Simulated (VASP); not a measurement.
# Na3SF (Pm-3m) in VASP: further runs

Na3SF is run at these levels: PBE; tasks: single point.

Program: VASP 6.6.1. These are calculated values, not measurements. Logs are shortened: lines on timing, memory, paths and dates and some standing lists are left out, and cuts for length are marked.

## Step 1: The cell of the first run

Symmetry: Pm-3m, No. 221, cubic system. Conventional cell: a = 4.700 Å, b = 4.700 Å, c = 4.700 Å, α = 90.00°, β = 90.00°, γ = 90.00°. S (site symmetry m-3m) has 12 Na at 3.32 Å and 8 F at 4.07 Å within 4.4 Å. F (site symmetry m-3m) has 6 Na at 2.35 Å within 3.1 Å. Na (site symmetry 4/mmm) has 2 F at 2.35 Å within 3.1 Å.

## Step 2: Single point, PBE

Contents of INCAR:

```
SYSTEM = Na3SF
PREC     = Accurate       ! precision mode
ENCUT    = 600            ! plane-wave cutoff, eV
EDIFF    = 1E-6           ! SCF threshold, eV
ISMEAR   = 0              ! smearing method
SIGMA    = 0.05           ! smearing width, eV
LREAL    = .False.        ! projectors in reciprocal space
LASPH    = .True.         ! aspherical terms in the spheres
NELM     = 120            ! most SCF steps
ALGO     = Normal         ! electronic algorithm
ISIF     = 2              ! what is computed and relaxed
LWAVE    = .False.        ! write WAVECAR
LCHARG   = .False.        ! write CHGCAR
GGA      = PE             ! functional
NBANDS   = 25             ! bands
GGA_COMPAT= .False.
```

Contents of KPOINTS:

```
regular mesh
0
Gamma
  4 4 4
  0 0 0
```

Contents of POSCAR:

```
Na3SF
1.0
    4.7000000000      0.0000000000      0.0000000000
    0.0000000000      4.7000000000      0.0000000000
    0.0000000000      0.0000000000      4.7000000000
S F Na
1 1 3
Direct
    0.0000000000      0.0000000000      0.0000000000
    0.5000000000      0.5000000000      0.5000000000
    0.5000000000      0.5000000000      0.0000000000
    0.5000000000      0.0000000000      0.5000000000
    0.0000000000      0.5000000000      0.5000000000
```

Potentials or basis: VASP PAW PBE potentials, release 64 (S, F, Na_pv).

Started as:

```bash
$ cat potpaw_PBE.64/S/POTCAR potpaw_PBE.64/F/POTCAR potpaw_PBE.64/Na_pv/POTCAR > POTCAR
$ mpirun -np 1 vasp_std > vasp.out
```

OUTCAR:

```text
SYSTEM = Na3SF
   PREC = Accurate
   ENCUT = 600
   EDIFF = 1E-6
   ISMEAR = 0
   LREAL = .False.
   LASPH = .True.
   NELM = 120
   ISIF = 2
   GGA = PE

 ion  position               nearest neighbor table
   1  0.000  0.000  0.000-
   2  0.500  0.500  0.500-
   3  0.500  0.500  0.000-
   4  0.500  0.000  0.500-
   5  0.000  0.500  0.500-

  LATTYP: Found a simple cubic cell.
 ALAT       =     4.7000000000

  Lattice vectors:

 A1 = (   4.7000000000,   0.0000000000,   0.0000000000)
 A2 = (   0.0000000000,   4.7000000000,   0.0000000000)
 A3 = (   0.0000000000,   0.0000000000,   4.7000000000)

Analysis of symmetry for initial positions (statically):
=====================================================================
 Subroutine PRICEL returns:
 Original cell was already a primitive cell.

 Routine SETGRP: Setting up the symmetry group for a
 simple cubic supercell.

 Subroutine GETGRP returns: Found 48 space group operations
 (whereof 48 operations were pure point group operations)
 out of a pool of 48 trial point group operations.

The static configuration has the point symmetry O_h .

Analysis of symmetry for dynamics (positions and initial velocities):
=====================================================================
 Subroutine PRICEL returns:
 Original cell was already a primitive cell.

 Routine SETGRP: Setting up the symmetry group for a
 simple cubic supercell.

 Subroutine GETGRP returns: Found 48 space group operations
 (whereof 48 operations were pure point group operations)
 out of a pool of 48 trial point group operations.

The dynamic configuration has the point symmetry O_h .

 Subroutine INISYM returns: Found 48 space group operations
 (whereof 48 operations are pure point group operations),
 and found     1 'primitive' translations

----------------------------------------------------------------------------------------

                                     Primitive cell

  volume of cell :     103.8230

  direct lattice vectors                    reciprocal lattice vectors
     4.700000000  0.000000000  0.000000000     0.212765957  0.000000000  0.000000000
     0.000000000  4.700000000  0.000000000     0.000000000  0.212765957  0.000000000
     0.000000000  0.000000000  4.700000000     0.000000000  0.000000000  0.212765957

  length of vectors
     4.700000000  4.700000000  4.700000000     0.212765957  0.212765957  0.212765957

  position of ions in fractional coordinates (direct lattice)
     0.000000000  0.000000000  0.000000000
     0.500000000  0.500000000  0.500000000
     0.500000000  0.500000000  0.000000000
     0.500000000  0.000000000  0.500000000
     0.000000000  0.500000000  0.500000000

  ion indices of the primitive-cell ions
   primitive index   ion index
                 1           1
                 2           2
                 3           3
                 4           4
                 5           5

----------------------------------------------------------------------------------------

 KPOINTS: regular mesh

Automatic generation of k-mesh.
 Grid dimensions read from file:
 generate k-points for:    4    4    4

 Generating k-lattice:

  Cartesian coordinates                     Fractional coordinates (reciprocal lattice)
     0.053191489  0.000000000  0.000000000     0.250000000  0.000000000  0.000000000
     0.000000000  0.053191489  0.000000000     0.000000000  0.250000000  0.000000000
     0.000000000  0.000000000  0.053191489     0.000000000  0.000000000  0.250000000

  Length of vectors
     0.053191489  0.053191489  0.053191489

  Shift w.r.t. Gamma in fractional coordinates (k-lattice)
     0.000000000  0.000000000  0.000000000

 Subroutine IBZKPT returns following result:
 ===========================================

 Found     10 irreducible k-points:

 Following reciprocal coordinates:
            Coordinates               Weight
  0.000000  0.000000  0.000000      1.000000
  0.250000  0.000000  0.000000      6.000000
  0.500000  0.000000  0.000000      3.000000
  0.250000  0.250000  0.000000     12.000000
  0.500000  0.250000  0.000000     12.000000
  0.500000  0.500000  0.000000      3.000000
  0.250000  0.250000  0.250000      8.000000
  0.500000  0.250000  0.250000     12.000000
  0.500000  0.500000  0.250000      6.000000
  0.500000  0.500000  0.500000      1.000000
   k-points           NKPTS =     10   k-points in BZ     NKDIM =     10   number of bands    NBANDS=     25
   number of dos      NEDOS =    301   number of ions     NIONS =      5
   total plane-waves  NPLWV =  64000
   dimension x,y,z NGX =    40 NGY =   40 NGZ =   40
   dimension x,y,z NGXF=    80 NGYF=   80 NGZF=   80
   ions per type =               1   1   3
   NGX,Y,Z   is equivalent  to a cutoff of  14.15, 14.15, 14.15 a.u.
   NGXF,Y,Z  is equivalent  to a cutoff of  28.30, 28.30, 28.30 a.u.
 SYSTEM =  Na3SF
   PREC   = accura    normal or accurate (medium, high low for compatibility)
   ISTART =      0    job   : 0-new  1-cont  2-samecut
   ICHARG =      2    charge: 1-file 2-atom 10-const
   ISPIN  =      1    spin polarized calculation?
   LNONCOLLINEAR =      F non collinear calculations
   LSORBIT =      F    spin-orbit coupling
   LASPH  =      T    aspherical Exc in radial PAW
   ENCUT  =  600.0 eV  44.10 Ry    6.64 a.u.   9.39  9.39  9.39*2*pi/ulx,y,z
   NELM   =    120;   NELMIN=  2; NELMDL= -5     # of ELM steps
   EDIFF  = 0.1E-05   stopping-criterion for ELM
   LREAL  =      F    real-space projection
   EDIFFG = 0.1E-04   stopping-criterion for IOM
   NSW    =      0    number of steps for IOM
   IBRION =     -1    ionic relax: 0-MD 1-quasi-New 2-CG
   NFREE  =      0    steps in history (QN), initial steepest desc. (CG)
   ISIF   =      2    stress and relaxation
   ISYM   =      2    0-nonsym 1-usesym 2-fastsym
   POTIM  = 0.5000    time-step for ionic-motion
   TEBEG  =    0.0;   TEEND  =   0.0 temperature during run
   PSTRESS=    0.0 pullay stress
   NELECT =      34.0000    total number of electrons
   NUPDOWN=      -1.0000    fix difference up-down
   EMIN   =  10.00;   EMAX   =-10.00  energy-range for DOS
   EFERMI =   0.00;   METHOD = LEGACY
   ISMEAR =     0;   SIGMA  =   0.05  broadening in eV -4-tet -1-fermi 0-gaus
   EFERMI_NEDOS =   21; number of points for ismear=-14 and -15
   IALGO  =     38    algorithm
   IMIX   =      4    mixing-type and parameters
     AMIX     =   0.40;   BMIX     =  1.00
     AMIX_MAG =   1.60;   BMIX_MAG =  1.00
  volume/ion in A,a.u.               =      20.76       140.13
  Fermi-wavevector in a.u.,A,eV,Ry     =   1.128418  2.132401 17.324663  1.273327
  Thomas-Fermi vector in A             =   2.265108
   LORBIT       =      0    0 simple, 1 ext, 2 COOP (PROOUT), +10 PAW based schemes
   GGA     = PE    functional components
   LHFCALC =     F    Hartree Fock is set to
   AEXX    =    0.0000 exact exchange contribution
   IVDW    =     0    specifies the selected vdW correction
   LEPSILON=     F    determine dielectric tensor
   LRPA    =     F    only Hartree local field effects (RPA)
 non-spin polarized calculation
 Gauss-broadening in eV      SIGMA  =   0.05
  energy-cutoff  :      600.00
  volume of cell :      103.82
 maximum number of plane-waves:      3495
 NGX is ok and might be reduce to    40
   NGX = 19   NGY = 19   NGZ = 19

 number of electron      33.9999999 magnetization

 Free energy of the ion-electron system (eV)
  ---------------------------------------------------
  ext. energy  EPLUGINS =         0.00000000
  ---------------------------------------------------
  free energy    TOTEN  =       -17.98970448 eV

  energy without entropy =      -17.98970448  energy(sigma->0) =      -17.98970448

 E-fermi :   0.6864     XC(G=0):  -7.9731

 val. band max:        0.4491347117   @ k =   0.5000   0.5000   0.0000
 cond. band min:       2.1187435100   @ k =   0.0000   0.0000   0.0000
 fundamental gap:      1.6696087983
 Fermi energy:         0.6863799092

 k-point     1 :       0.0000    0.0000    0.0000
  band No.  band energies     occupation
      1     -22.7773      2.00000
      2     -22.7773      2.00000
      3     -22.7773      2.00000
      4     -22.7327      2.00000
      5     -22.7327      2.00000
      6     -22.7327      2.00000
[... 17 lines left out ...]
     24       9.6236      0.00000
     25       9.6236      0.00000

 k-point     2 :       0.2500    0.0000    0.0000
  band No.  band energies     occupation
      1     -22.8859      2.00000
      2     -22.7709      2.00000
      3     -22.7709      2.00000
      4     -22.7432      2.00000
      5     -22.7347      2.00000
      6     -22.7347      2.00000
[... 17 lines left out ...]
     24       9.8538      0.00000
     25       9.8583      0.00000

 k-point     3 :       0.5000    0.0000    0.0000
  band No.  band energies     occupation
      1     -22.9823      2.00000
      2     -22.7623      2.00000
      3     -22.7623      2.00000
      4     -22.7479      2.00000
      5     -22.7390      2.00000
      6     -22.7390      2.00000
[... 17 lines left out ...]
     24       9.8357      0.00000
     25       9.8357      0.00000

 k-point     4 :       0.2500    0.2500    0.0000
  band No.  band energies     occupation
      1     -22.9974      2.00000
      2     -22.7642      2.00000
      3     -22.7563      2.00000
      4     -22.7533      2.00000
      5     -22.7381      2.00000
      6     -22.7357      2.00000
[... 17 lines left out ...]
     24       9.1204      0.00000
     25       9.7978      0.00000
[... 85 lines left out ...]
 k-point     8 :       0.5000    0.2500    0.2500
  band No.  band energies     occupation
      1     -23.1614      2.00000
      2     -22.7643      2.00000
      3     -22.7605      2.00000
      4     -22.7569      2.00000
      5     -22.7325      2.00000
      6     -22.7194      2.00000
[... 17 lines left out ...]
     24       9.7173      0.00000
     25      11.1677      0.00000

 k-point     9 :       0.5000    0.5000    0.2500
  band No.  band energies     occupation
      1     -23.2287      2.00000
      2     -22.7718      2.00000
      3     -22.7621      2.00000
      4     -22.7621      2.00000
      5     -22.7178      2.00000
      6     -22.7178      2.00000
[... 17 lines left out ...]
     24       8.7774      0.00000
     25      11.5874      0.00000

 k-point    10 :       0.5000    0.5000    0.5000
  band No.  band energies     occupation
      1     -23.2913      2.00000
      2     -22.7716      2.00000
      3     -22.7716      2.00000
      4     -22.7716      2.00000
      5     -22.7088      2.00000
      6     -22.7088      2.00000
[... 17 lines left out ...]
     24       8.2459      0.00000
     25      10.7651      0.00000

------------------------ aborting loop because EDIFF is reached ----------------------------------------

  FORCE on cell =-STRESS in cart. coord.  units (eV):
  Direction    XX          YY          ZZ          XY          YZ          ZX
  --------------------------------------------------------------------------------------
  -------------------------------------------------------------------------------------
  Total       -2.6643617     -2.6643617     -2.6643617      0.0000000      0.0000000     -0.0000000
  in kB      -41.1159364    -41.1159364    -41.1159364      0.0000000      0.0000000     -0.0000000
  external PRESSURE =     -41.1159364 kB  Pullay stress =       0.0000000 kB

 VOLUME and BASIS-vectors are now :
 -----------------------------------------------------------------------------
  energy-cutoff  :      600.00
  volume of cell :      103.82
      direct lattice vectors                 reciprocal lattice vectors
     4.700000000  0.000000000  0.000000000     0.212765957  0.000000000  0.000000000
     0.000000000  4.700000000  0.000000000     0.000000000  0.212765957  0.000000000
     0.000000000  0.000000000  4.700000000     0.000000000  0.000000000  0.212765957

 POSITION                                       TOTAL-FORCE (eV/Angst)
 -----------------------------------------------------------------------------------
      0.00000      0.00000      0.00000         0.000000      0.000000      0.000000
      2.35000      2.35000      2.35000         0.000000      0.000000      0.000000
      2.35000      2.35000      0.00000         0.000000      0.000000      0.000000
      2.35000      0.00000      2.35000         0.000000      0.000000      0.000000
      0.00000      2.35000      2.35000         0.000000      0.000000      0.000000
 -----------------------------------------------------------------------------------
    total drift:                               -0.000000      0.000000     -0.000000

  FREE ENERGIE OF THE ION-ELECTRON SYSTEM (eV)
  ---------------------------------------------------
  free  energy   TOTEN  =       -17.9897044756 eV

  energy  without entropy=      -17.9897044756  energy(sigma->0) =      -17.98970448
```

Run time: 64 s. Hardware: 1 thread of Intel Xeon 8481C, shared host; peak memory 0.24 GiB.

Results:

| Quantity | Value |
| --- | --- |
| Free energy | -17.9897 eV |
| Pressure | -4.1 GPa |
| Band gap on the k mesh | 1.67 eV (least direct gap 1.81 eV) |

Levels at points of the mesh, in eV from the valence-band top:
```tsv
k point	band 15	band 16	band 17	band 18	band 19	band 20
(0.00, 0.00, 0.00)	-0.14	-0.14	-0.14	1.67	5.23	5.23
(0.50, 0.00, 0.00)	-1.43	-0.10	-0.10	3.61	5.10	5.99
(0.50, 0.50, 0.00)	-0.97	-0.97	0.00	3.87	4.83	6.73
(0.50, 0.50, 0.50)	-0.87	-0.87	-0.87	5.05	5.05	5.05
```

Caveat: the cell stands under tension. A k mesh can miss the band edges.

## Step 3: Single point, PBE

This run uses another cell than the first one, of 20.06 Å³/atom.

Contents of INCAR:

```
SYSTEM = Na3SF
PREC = Accurate
ENCUT = 600
EDIFF = 1E-6
ISMEAR = 0
SIGMA = 0.05
LREAL = .FALSE.
LASPH = .TRUE.
NELM = 120
ALGO = Normal
ISIF = 2
LWAVE = .FALSE.
LCHARG = .TRUE.
GGA = PE
LELF = .TRUE.
LVHAR = .TRUE.
NBANDS = 25
GGA_COMPAT = .FALSE.
```

Contents of KPOINTS:

```
regular mesh
0
G
  4 4 4
  0 0 0
```

POSCAR: that of step 2 with these lines changed.

```diff
@@ -2,5 +2,5 @@
 1.0
-    4.7000000000      0.0000000000      0.0000000000
-    0.0000000000      4.7000000000      0.0000000000
-    0.0000000000      0.0000000000      4.7000000000
+    4.6463048179      0.0000000000      0.0000000000
+    0.0000000000      4.6463048179      0.0000000000
+    0.0000000000      0.0000000000      4.6463048179
 S F Na
```

Potentials or basis: VASP PAW PBE potentials, release 64 (S, F, Na_pv).

Started as:

```bash
$ cat potpaw_PBE.64/S/POTCAR potpaw_PBE.64/F/POTCAR potpaw_PBE.64/Na_pv/POTCAR > POTCAR
$ mpirun -np 1 vasp_std > vasp.out
```

Run time: 29 s. Hardware: 1 thread of Intel Xeon 8481C, shared host; peak memory 0.24 GiB.

Results (log left out):

```
Free energy            : -18.0716 eV
Pressure               : -3.5 GPa
Band gap on the k mesh : 1.80 eV (least direct gap 1.94 eV)
```

Levels at points of the mesh, in eV from the valence-band top:
```csv
k point,band 15,band 16,band 17,band 18,band 19,band 20
"(0.00, 0.00, 0.00)",-0.14,-0.14,-0.14,1.80,5.30,5.30
"(0.50, 0.00, 0.00)",-1.48,-0.10,-0.10,3.76,5.32,6.05
"(0.50, 0.50, 0.00)",-1.00,-1.00,0.00,3.98,4.94,6.98
"(0.50, 0.50, 0.50)",-0.90,-0.90,-0.90,5.17,5.17,5.17
```

Caveat: the cell stands under tension. A k mesh can miss the band edges.

(Part 1 of 2 ends here.)
